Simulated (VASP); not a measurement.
Computed with PBEsol GGA, VASP's PBE PAW potentials (set 64) (plane waves; VASP).

VASP ran on this input.

### KPOINTS
```
Automatic mesh
0
Gamma
7 7 7
0 0 0
```

### INCAR
```
! general
SYSTEM   =  KNbO3
PREC     =  Accurate
ENCUT    =  400
LREAL    =  .False.
LASPH    =  .True.

! electronic loop
EDIFF    =  1E-6
NELM     =  100
ALGO     =  Normal
LMAXMIX  =  4

! smearing
ISMEAR   =  -1
SIGMA    =  0.05

! functional
GGA      =  PS

! ions
ISIF     =  2

! output
LWAVE    =  .False.
LCHARG   =  .False.
```

### POSCAR
```
KNbO3
1
    2.8708370000     1.6574790000     2.3540460000
   -2.8708370000     1.6574790000     2.3540460000
    0.0000000000    -3.3149570000     2.3540460000
K Nb O
1 1 3
Direct
  0.9867300000   0.9867300000   0.9867300000
  0.4969400000   0.4969400000   0.4969400000
  0.9688600000   0.4704700000   0.4704700000
  0.4704700000   0.9688600000   0.4704700000
  0.4704700000   0.4704700000   0.9688600000
```

POTCAR, in this order: K_sv Nb_sv O (PBE.64 set). Program: vasp_std.

What VASP printed:

**OUTCAR**
```
 ion  position               nearest neighbor table
   1  0.987  0.987  0.987-   3 2.79   4 2.79   5 2.79   5 2.87   5 2.87   3 2.87   4 2.87   4 2.87
                             3 2.87
   2  0.497  0.497  0.497-   5 1.92   4 1.92   3 1.92   5 2.15   4 2.15   3 2.15
   3  0.969  0.470  0.470-   2 1.92   2 2.15   1 2.79   1 2.87   1 2.87
   4  0.470  0.969  0.470-   2 1.92   2 2.15   1 2.79   1 2.87   1 2.87
   5  0.470  0.470  0.969-   2 1.92   2 2.15   1 2.79   1 2.87   1 2.87
  LATTYP: Found a trigonal (rhomboedric) cell.
 ALAT       =     4.0657683753
 COS(alpha) =     0.0028469213
 Subroutine PRICEL returns:
 Original cell was already a primitive cell.
 Subroutine GETGRP returns: Found  6 space group operations
The static configuration has the point symmetry C_3v.
The dynamic configuration has the point symmetry C_3v.
 Subroutine INISYM returns: Found  6 space group operations
 Subroutine IBZKPT returns following result:
 Found     44 irreducible k-points:

 Following reciprocal coordinates:
            Coordinates               Weight
  0.000000  0.000000  0.000000      1.000000
  0.142857  0.000000  0.000000      6.000000
  0.285714  0.000000  0.000000      6.000000
  0.428571  0.000000  0.000000      6.000000
  0.142857  0.142857  0.000000      6.000000
  0.285714  0.142857  0.000000     12.000000
  0.428571  0.142857  0.000000     12.000000
 -0.428571  0.142857 -0.000000     12.000000
 -0.285714  0.142857 -0.000000     12.000000
 -0.142857  0.142857  0.000000      6.000000
  0.285714  0.285714  0.000000      6.000000
  0.428571  0.285714  0.000000     12.000000
 -0.428571  0.285714  0.000000     12.000000
 -0.285714  0.285714  0.000000      6.000000
  0.428571  0.428571  0.000000      6.000000
 -0.428571  0.428571  0.000000      6.000000
  0.142857  0.142857  0.142857      2.000000
  0.285714  0.142857  0.142857      6.000000
  0.428571  0.142857  0.142857      6.000000
...
```

**OSZICAR**
```
       N       E                     dE             d eps       ncg     rms          rms(c)
DAV:   1     0.331042122757E+03    0.33104E+03   -0.19854E+04  2112   0.138E+03
DAV:   2    -0.260539588502E+02   -0.35710E+03   -0.35155E+03  2744   0.470E+02
DAV:   3    -0.483979180042E+02   -0.22344E+02   -0.22287E+02  3568   0.108E+02
DAV:   4    -0.492005611427E+02   -0.80264E+00   -0.80224E+00  3368   0.172E+01
DAV:   5    -0.492143360899E+02   -0.13775E-01   -0.13775E-01  3176   0.187E+00    0.186E+01
DAV:   6    -0.410492546887E+02    0.81651E+01   -0.51336E+01  3144   0.482E+01    0.863E+00
DAV:   7    -0.407566403372E+02    0.29261E+00   -0.46663E+00  3016   0.142E+01    0.440E+00
DAV:   8    -0.407291174896E+02    0.27523E-01   -0.65860E-01  3808   0.658E+00    0.133E+00
DAV:   9    -0.407080913512E+02    0.21026E-01   -0.12647E-01  3024   0.288E+00    0.638E-01
DAV:  10    -0.407085419584E+02   -0.45061E-03   -0.18874E-02  2976   0.105E+00    0.107E-01
DAV:  11    -0.407084603047E+02    0.81654E-04   -0.15234E-03  3368   0.265E-01    0.549E-02
DAV:  12    -0.407084742352E+02   -0.13930E-04   -0.90555E-05  3096   0.614E-02    0.272E-02
DAV:  13    -0.407084908378E+02   -0.16603E-04   -0.18304E-05  3248   0.361E-02    0.833E-03
DAV:  14    -0.407084905764E+02    0.26140E-06   -0.39306E-06  2808   0.165E-02
   1 F= -.40708491E+02 E0= -.40708491E+02  d E =-.821352E-10
```

**OUTCAR**
```
------------------------ aborting loop because EDIFF is reached ----------------------------------------
  FORCE on cell =-STRESS in cart. coord.  units (eV):
  Direction    XX          YY          ZZ          XY          YZ          ZX
  --------------------------------------------------------------------------------------
  Total       -5.0910614     -5.0910623     -4.9352350      0.0000000     -0.0000007      0.0000000
  in kB     -121.3657768   -121.3657990   -117.6510316      0.0000000     -0.0000167      0.0000000
  external PRESSURE =    -120.1275358 kB  Pullay stress =       0.0000000 kB
  volume of cell :       67.21
      direct lattice vectors                 reciprocal lattice vectors
     2.870837000  1.657479000  2.354046000     0.174165235  0.100554336  0.141600164
    -2.870837000  1.657479000  2.354046000    -0.174165235  0.100554336  0.141600164
     0.000000000 -3.314957000  2.354046000     0.000000000 -0.201108672  0.141600207
 POSITION                                       TOTAL-FORCE (eV/Angst)
 -----------------------------------------------------------------------------------
      0.00000      0.00000      6.96842        -0.000000     -0.000000     -0.004863
      0.00000      0.00000      3.50946        -0.000000      0.000000      0.431653
      1.43080      0.82607      4.49576        -0.321082     -0.185377     -0.142263
     -1.43080      0.82607      4.49576         0.321082     -0.185377     -0.142263
      0.00000     -1.65214      4.49576        -0.000000      0.370754     -0.142263
 -----------------------------------------------------------------------------------
    total drift:                               -0.000000     -0.000015      0.000452
  FREE ENERGIE OF THE ION-ELECTRON SYSTEM (eV)
  ---------------------------------------------------
  free  energy   TOTEN  =       -40.7084905764 eV

  energy  without entropy=      -40.7084905763  energy(sigma->0) =      -40.70849058
```
(Selected blocks of OUTCAR.)

At this cut-off the stress carries a Pulay error, which pulls relaxed volumes low.

The structure comes from a computed database's KNbO3 entry (R3m); how it stands against other phases isn't given here. The cell was not relaxed at this level, and its volume differs by -5.9 % from the start's.
